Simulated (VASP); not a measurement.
Calculation: PBE GGA, VASP's PBE PAW potentials (set 64) (plane waves; VASP).

VASP input:

**KPOINTS**
```
Regular mesh
0
Gamma
6 4 1
```

**INCAR**
```
# general
SYSTEM=LiCl(110) slab
PREC  =Normal
ENCUT =450   # plane-wave cut-off (eV)
LREAL =F   # projection in real space or not
LASPH =T

# electronic loop
EDIFF =1E-6   # SCF stop (eV)
NELM  =100   # most electronic steps
NELMIN=4
ALGO  =Normal

# smearing
ISMEAR=0   # Gaussian
SIGMA =0.05

# functional
GGA   =PE

# output
LWAVE =F
LCHARG=F
LORBIT=11
LVHAR =T

# other
LDIPOL=T
IDIPOL=3
DIPOL =0.5 0.5 0.5
```

### POSCAR
```
LiCl(110) slab
1
    3.6363167416     0.0000000000     0.0000000000
    0.0000000000     5.1425282484     0.0000000000
    0.0000000000     0.0000000000    25.9163283816
Li Cl
6 6
Direct
  0.0000000000   0.0000000000   0.3365464896
  0.5000000000   0.5000000000   0.3842384060
  0.0000000000   0.0000000000   0.4705993868
  0.5000000000   0.5000000000   0.5294006132
  0.0000000000   0.0000000000   0.6157615940
  0.5000000000   0.5000000000   0.6634535104
  0.5000000000   0.0000000000   0.3942365641
  0.0000000000   0.5000000000   0.3224389752
  0.5000000000   0.0000000000   0.5355718248
  0.0000000000   0.5000000000   0.4644281752
  0.5000000000   0.0000000000   0.6775610248
  0.0000000000   0.5000000000   0.6057634359
```

POTCAR, in this order: Li_sv Cl (PBE.64 set). Program: vasp_std. Read from the step before: WAVECAR.

What VASP printed:

### OSZICAR
```
       N       E                     dE             d eps       ncg     rms          rms(c)
DAV:   1    -0.436814694436E+02   -0.43681E+02   -0.15433E-05  1089   0.202E-02    0.766E-03
DAV:   2    -0.436814690741E+02    0.36948E-06   -0.47177E-06  1136   0.888E-03    0.355E-03
DAV:   3    -0.436814687603E+02    0.31379E-06   -0.81402E-07   801   0.462E-03    0.132E-03
DAV:   4    -0.436814686531E+02    0.10716E-06   -0.30293E-07   728   0.311E-03
   1 F= -.43681469E+02 E0= -.43681469E+02  d E =-.881103E-15
```

OUTCAR:
```
------------------------ aborting loop because EDIFF is reached ----------------------------------------
  FORCE on cell =-STRESS in cart. coord.  units (eV):
  Direction    XX          YY          ZZ          XY          YZ          ZX
  --------------------------------------------------------------------------------------
  Total        1.6233098     -3.5845322     -0.4192155      0.0000000      0.0000000      0.0000000
  in kB        5.3666113    -11.8503508     -1.3859134      0.0000000      0.0000000      0.0000000
  external PRESSURE =      -2.6232176 kB  Pullay stress =       0.0000000 kB
  volume of cell :      484.63
      direct lattice vectors                 reciprocal lattice vectors
     3.636316742  0.000000000  0.000000000     0.275003546  0.000000000  0.000000000
     0.000000000  5.142528248  0.000000000     0.000000000  0.194456880  0.000000000
     0.000000000  0.000000000 25.916328382     0.000000000  0.000000000  0.038585713
 POSITION                                       TOTAL-FORCE (eV/Angst)
 -----------------------------------------------------------------------------------
      0.00000      0.00000      8.72205         0.000000      0.000000     -0.010276
      1.81816      2.57126      9.95805         0.000000      0.000000      0.012149
      0.00000      0.00000     12.19621         0.000000      0.000000      0.012959
      1.81816      2.57126     13.72012         0.000000      0.000000     -0.012959
      0.00000      0.00000     15.95828         0.000000      0.000000     -0.012149
      1.81816      2.57126     17.19428         0.000000      0.000000      0.010276
      1.81816      0.00000     10.21716         0.000000      0.000000     -0.015109
      0.00000      2.57126      8.35643         0.000000      0.000000     -0.007953
      1.81816      0.00000     13.88006         0.000000      0.000000      0.003072
      0.00000      2.57126     12.03627         0.000000      0.000000     -0.003072
      1.81816      0.00000     17.55989         0.000000      0.000000      0.007953
      0.00000      2.57126     15.69916         0.000000      0.000000      0.015109
 -----------------------------------------------------------------------------------
    total drift:                                0.000000      0.000000     -0.000000
  FREE ENERGIE OF THE ION-ELECTRON SYSTEM (eV)
  ---------------------------------------------------
  free  energy   TOTEN  =       -43.6814686531 eV

  energy  without entropy=      -43.6814686531  energy(sigma->0) =      -43.68146865

 total charge

# of ion       s       p       d       tot
------------------------------------------
    1        2.008   0.036   0.000   2.043
    2        2.007   0.036   0.000   2.043
    3        2.006   0.034   0.000   2.039
    4        2.006   0.034   0.000   2.039
    5        2.007   0.036   0.000   2.043
    6        2.008   0.036   0.000   2.043
    7        1.589   3.601   0.000   5.190
    8        1.588   3.571   0.000   5.160
    9        1.590   3.587   0.000   5.177
   10        1.590   3.587   0.000   5.177
   11        1.588   3.571   0.000   5.160
   12        1.589   3.601   0.000   5.190
--------------------------------------------------
tot         21.575  21.730   0.000  43.305
```
(Selected blocks of OUTCAR.)

**OUTCAR**
```
 val. band max:       -3.5827883969   @ k =   0.0000   0.0000   0.0000

 cond. band min:       1.6316005163   @ k =   0.0000   0.0000   0.0000


 Fermi energy:        -3.3158213717

 k-point     1 :       0.0000    0.0000    0.0000
  band No.  band energies     occupation
      1     -47.8501      2.00000
      2     -47.8501      2.00000
      3     -47.4841      2.00000
      4     -47.4813      2.00000
      5     -47.2132      2.00000
      6     -47.2132      2.00000
      7     -17.2825      2.00000
      8     -17.1827      2.00000
      9     -16.7468      2.00000
     10     -16.4537      2.00000
     11     -16.1577      2.00000
     12     -16.1577      2.00000
     13      -6.6098      2.00000
     14      -6.2512      2.00000
     15      -5.9173      2.00000
     16      -5.7138      2.00000
     17      -5.5472      2.00000
     18      -5.3967      2.00000
     19      -5.0084      2.00000
     20      -4.9580      2.00000
     21      -4.8686      2.00000
     22      -4.7201      2.00000
     23      -4.3485      2.00000
     24      -4.3028      2.00000
     25      -4.3013      2.00000
     26      -4.0545      2.00000
     27      -4.0081      2.00000
     28      -3.8668      2.00000
     29      -3.5838      2.00000
     30      -3.5828      2.00000
     31       1.6316      0.00000
     32       1.7349      0.00000
     33       2.9736      0.00000
     34       3.2924      0.00000
     35       3.4969      0.00000
     36       3.7975      0.00000
     37       4.1547      0.00000

 k-point     2 :       0.1667    0.0000    0.0000
  band No.  band energies     occupation
      1     -47.8499      2.00000
      2     -47.8499      2.00000
      3     -47.4837      2.00000
      4     -47.4813      2.00000
      5     -47.2130      2.00000
      6     -47.2130      2.00000
      7     -17.2079      2.00000
      8     -17.1188      2.00000
      9     -16.6963      2.00000
     10     -16.4411      2.00000
     11     -16.1219      2.00000
...
```

At this cut-off the stress carries a Pulay error, which pulls relaxed volumes low.

The cell is a thin slab with vacuum, built from LiCl (rock salt): (110) face.
